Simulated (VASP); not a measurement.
# FBSH2 in VASP: reference runs

Aim: a first look at FBSH2 with PBE, on the cell as given.

Program: VASP 6.6.1. These are calculated values, not measurements. Logs are shortened: lines on timing, memory, paths and dates and some standing lists are left out, and cuts for length are marked.

## 1. The molecule as given

The cell holds a molecule in a box, 5 atoms: a = 12.000 Å, b = 11.000 Å, c = 12.000 Å, α = 90.00°, β = 90.00°, γ = 90.00°.

## 2. Single point, PBE

INCAR reads:

```
PREC = Accurate
ENCUT = 520
EDIFF = 1E-7
ISMEAR = 0
SIGMA = 0.01
LREAL = False
LASPH = True
NELM = 60
ALGO = Normal
ISIF = 2
LWAVE = False
LCHARG = True
GGA = PE
LELF = True
LVHAR = True
LVACPOTAV = True
NBANDS = 17
```

KPOINTS reads:

```
regular mesh
0
Gamma
  1 1 1
```

POSCAR reads:

```
BH2SF
1.0
   12.0000000000      0.0000000000      0.0000000000
    0.0000000000     11.0000000000      0.0000000000
    0.0000000000      0.0000000000     12.0000000000
F B S H
1 1 1 2
Direct
    0.3993958300      0.4151090900      0.4152125000
    0.4582541700      0.4666363600      0.4954708300
    0.5736875000      0.5609727300      0.4560291700
    0.4333208300      0.4492000000      0.5904541700
    0.6027708300      0.5887090900      0.5609458300
```

Potentials or basis: VASP PAW PBE potentials, release 64 (F, B, S, H).

On the command line:

```sh
cat potpaw_PBE.64/F/POTCAR potpaw_PBE.64/B/POTCAR potpaw_PBE.64/S/POTCAR potpaw_PBE.64/H/POTCAR > POTCAR
mpirun -np 1 vasp_gam > vasp.out
```

OUTCAR:

```text
PREC = Accurate
   ENCUT = 520
   EDIFF = 1E-7
   ISMEAR = 0
   LREAL = False
   LASPH = True
   NELM = 60
   ISIF = 2
   GGA = PE

 ion  position               nearest neighbor table
   1  0.399  0.415  0.415-   2 1.32
   2  0.458  0.467  0.495-   4 1.19   1 1.32   3 1.79
   3  0.574  0.561  0.456-   5 1.34   2 1.79
   4  0.433  0.449  0.590-   2 1.19
   5  0.603  0.589  0.561-   3 1.34

  LATTYP: Found a simple tetragonal cell.
 ALAT       =    12.0000000000
 C/A-ratio  =     0.9166666667

  Lattice vectors:

 A1 = ( -12.0000000000,   0.0000000000,   0.0000000000)
 A2 = (   0.0000000000,   0.0000000000,  12.0000000000)
 A3 = (   0.0000000000,  11.0000000000,   0.0000000000)

Analysis of symmetry for initial positions (statically):
=====================================================================
 Subroutine PRICEL returns:
 Original cell was already a primitive cell.

 Routine SETGRP: Setting up the symmetry group for a
 simple tetragonal supercell.

 Subroutine GETGRP returns: Found  1 space group operations
 (whereof  1 operations were pure point group operations)
 out of a pool of 16 trial point group operations.

The static configuration has the point symmetry C_1 .

Analysis of symmetry for dynamics (positions and initial velocities):
=====================================================================
 Subroutine PRICEL returns:
 Original cell was already a primitive cell.

 Routine SETGRP: Setting up the symmetry group for a
 simple tetragonal supercell.

 Subroutine GETGRP returns: Found  1 space group operations
 (whereof  1 operations were pure point group operations)
 out of a pool of 16 trial point group operations.

The dynamic configuration has the point symmetry C_1 .

 Subroutine INISYM returns: Found  1 space group operations
 (whereof  1 operations are pure point group operations),
 and found     1 'primitive' translations

----------------------------------------------------------------------------------------

                                     Primitive cell

  volume of cell :    1584.0000

  direct lattice vectors                    reciprocal lattice vectors
    12.000000000  0.000000000  0.000000000     0.083333333  0.000000000  0.000000000
     0.000000000 11.000000000  0.000000000     0.000000000  0.090909091  0.000000000
     0.000000000  0.000000000 12.000000000     0.000000000  0.000000000  0.083333333

  length of vectors
    12.000000000 11.000000000 12.000000000     0.083333333  0.090909091  0.083333333

  position of ions in fractional coordinates (direct lattice)
     0.399395830  0.415109090  0.415212500
     0.458254170  0.466636360  0.495470830
     0.573687500  0.560972730  0.456029170
     0.433320830  0.449200000  0.590454170
     0.602770830  0.588709090  0.560945830

  ion indices of the primitive-cell ions
   primitive index   ion index
                 1           1
                 2           2
                 3           3
                 4           4
                 5           5

----------------------------------------------------------------------------------------

 KPOINTS: regular mesh

Automatic generation of k-mesh.
 Grid dimensions read from file:
 generate k-points for:    1    1    1

 Generating k-lattice:

  Cartesian coordinates                     Fractional coordinates (reciprocal lattice)
     0.083333333  0.000000000  0.000000000     1.000000000  0.000000000  0.000000000
     0.000000000  0.090909091  0.000000000     0.000000000  1.000000000  0.000000000
     0.000000000  0.000000000  0.083333333     0.000000000  0.000000000  1.000000000

  Length of vectors
     0.083333333  0.090909091  0.083333333

  Shift w.r.t. Gamma in fractional coordinates (k-lattice)
     0.000000000  0.000000000  0.000000000

 Subroutine IBZKPT returns following result:
 ===========================================

 Found      1 irreducible k-points:

 Following reciprocal coordinates:
            Coordinates               Weight
  0.000000  0.000000  0.000000      1.000000
   k-points           NKPTS =      1   k-points in BZ     NKDIM =      1   number of bands    NBANDS=     17
   number of dos      NEDOS =    301   number of ions     NIONS =      5
   total plane-waves  NPLWV = 680400
   dimension x,y,z NGX =    90 NGY =   84 NGZ =   90
   dimension x,y,z NGXF=   180 NGYF=  168 NGZF=  180
   ions per type =               1   1   1   2
   NGX,Y,Z   is equivalent  to a cutoff of  12.47, 12.70, 12.47 a.u.
   NGXF,Y,Z  is equivalent  to a cutoff of  24.94, 25.39, 24.94 a.u.
 SYSTEM =  unknown system
   PREC   = accura    normal or accurate (medium, high low for compatibility)
   ISTART =      0    job   : 0-new  1-cont  2-samecut
   ICHARG =      2    charge: 1-file 2-atom 10-const
   ISPIN  =      1    spin polarized calculation?
   LNONCOLLINEAR =      F non collinear calculations
   LSORBIT =      F    spin-orbit coupling
   LASPH  =      T    aspherical Exc in radial PAW
   ENCUT  =  520.0 eV  38.22 Ry    6.18 a.u.  22.31 20.45 22.31*2*pi/ulx,y,z
   NELM   =     60;   NELMIN=  2; NELMDL= -5     # of ELM steps
   EDIFF  = 0.1E-06   stopping-criterion for ELM
   LREAL  =      F    real-space projection
   EDIFFG = 0.1E-05   stopping-criterion for IOM
   NSW    =      0    number of steps for IOM
   IBRION =     -1    ionic relax: 0-MD 1-quasi-New 2-CG
   NFREE  =      0    steps in history (QN), initial steepest desc. (CG)
   ISIF   =      2    stress and relaxation
   ISYM   =      2    0-nonsym 1-usesym 2-fastsym
   POTIM  = 0.5000    time-step for ionic-motion
   TEBEG  =    0.0;   TEEND  =   0.0 temperature during run
   PSTRESS=    0.0 pullay stress
   NELECT =      18.0000    total number of electrons
   NUPDOWN=      -1.0000    fix difference up-down
   EMIN   =  10.00;   EMAX   =-10.00  energy-range for DOS
   EFERMI =   0.00;   METHOD = LEGACY
   ISMEAR =     0;   SIGMA  =   0.01  broadening in eV -4-tet -1-fermi 0-gaus
   EFERMI_NEDOS =   21; number of points for ismear=-14 and -15
   IALGO  =     38    algorithm
   IMIX   =      4    mixing-type and parameters
     AMIX     =   0.40;   BMIX     =  1.00
     AMIX_MAG =   1.60;   BMIX_MAG =  1.00
  volume/ion in A,a.u.               =     316.80      2137.87
  Fermi-wavevector in a.u.,A,eV,Ry     =   0.368056  0.695525  1.843117  0.135465
  Thomas-Fermi vector in A             =   1.293632
   LORBIT       =      0    0 simple, 1 ext, 2 COOP (PROOUT), +10 PAW based schemes
   GGA     = PE    functional components
   LHFCALC =     F    Hartree Fock is set to
   AEXX    =    0.0000 exact exchange contribution
   IVDW    =     0    specifies the selected vdW correction
   LEPSILON=     F    determine dielectric tensor
   LRPA    =     F    only Hartree local field effects (RPA)
 non-spin polarized calculation
 Gauss-broadening in eV      SIGMA  =   0.01
  energy-cutoff  :      520.00
  volume of cell :     1584.00
 maximum number of plane-waves:     21371
 NGX is ok and might be reduce to    90
   NGX = 45   NGY = 41   NGZ = 45

 number of electron      17.9999995 magnetization

 Free energy of the ion-electron system (eV)
  ---------------------------------------------------
  ext. energy  EPLUGINS =         0.00000000
  ---------------------------------------------------
  free energy    TOTEN  =       -23.49906241 eV

  energy without entropy =      -23.49906241  energy(sigma->0) =      -23.49906241

 E-fermi :  -6.8348     XC(G=0):  -0.7128

 val. band max:       -6.9477520287   @ k =   0.0000   0.0000   0.0000
 cond. band min:      -1.5311107095   @ k =   0.0000   0.0000   0.0000
 fundamental gap:      5.4166413192
 Fermi energy:        -6.8348189005

 k-point     1 :       0.0000    0.0000    0.0000
  band No.  band energies     occupation
      1     -30.4750      2.00000
      2     -18.7300      2.00000
      3     -13.4319      2.00000
      4     -11.6852      2.00000
      5     -10.9878      2.00000
      6     -10.6842      2.00000
[... 9 lines left out ...]
     16       0.9111      0.00000
     17       1.0347      0.00000

------------------------ aborting loop because EDIFF is reached ----------------------------------------

  FORCE on cell =-STRESS in cart. coord.  units (eV):
  Direction    XX          YY          ZZ          XY          YZ          ZX
  --------------------------------------------------------------------------------------
  -------------------------------------------------------------------------------------
  Total        0.4318785      0.2331825      0.8639074      0.4019672      0.3004110      0.3563460
  in kB        0.4368346      0.2358584      0.8738213      0.4065800      0.3038584      0.3604353
  external PRESSURE =       0.5155047 kB  Pullay stress =       0.0000000 kB

 VOLUME and BASIS-vectors are now :
 -----------------------------------------------------------------------------
  energy-cutoff  :      520.00
  volume of cell :     1584.00
      direct lattice vectors                 reciprocal lattice vectors
    12.000000000  0.000000000  0.000000000     0.083333333  0.000000000  0.000000000
     0.000000000 11.000000000  0.000000000     0.000000000  0.090909091  0.000000000
     0.000000000  0.000000000 12.000000000     0.000000000  0.000000000  0.083333333

 POSITION                                       TOTAL-FORCE (eV/Angst)
 -----------------------------------------------------------------------------------
      4.79275      4.56620      4.98255        -0.427613     -0.343155     -0.585465
      5.49905      5.13300      5.94565         0.325176      0.263131      0.510888
      6.88425      6.17070      5.47235         0.098429      0.067596     -0.229308
      5.19985      4.94120      7.08545        -0.035624     -0.022805      0.131244
      7.23325      6.47580      6.73135         0.039633      0.035233      0.172642
 -----------------------------------------------------------------------------------
    total drift:                               -0.001027     -0.000752     -0.001192

  FREE ENERGIE OF THE ION-ELECTRON SYSTEM (eV)
  ---------------------------------------------------
  free  energy   TOTEN  =       -23.4990624080 eV

  energy  without entropy=      -23.4990624080  energy(sigma->0) =      -23.49906241
```

Wall time 2.5 min (1 thread of Intel Xeon Platinum 8488C (Sapphire Rapids), shared host); peak memory 1.2 GiB.

What came out:

| Property | Result |
| --- | --- |
| Free energy | -23.4991 eV |
| Largest force | 0.802 eV/Å |
| Gap between the frontier levels | 5.42 eV |

Forces on the atoms (eV/Å):
```
F   -0.428 -0.343 -0.585
B    0.325  0.263  0.511
S    0.098  0.068 -0.229
H   -0.036 -0.023  0.131
H    0.040  0.035  0.173
```

Levels at points of the mesh, in eV from the valence-band top:
| k point | band 5 | band 6 | band 7 | band 8 | band 9 | band 10 | band 11 | band 12 | band 13 | band 14 |
| --- | --- | --- | --- | --- | --- | --- | --- | --- | --- | --- |
| (0.00, 0.00, 0.00) | -4.04 | -3.74 | -2.69 | -0.65 | 0.00 | 5.42 | 6.14 | 6.95 | 7.41 | 7.58 |

As with any semilocal functional, this PBE gap is likely too small.
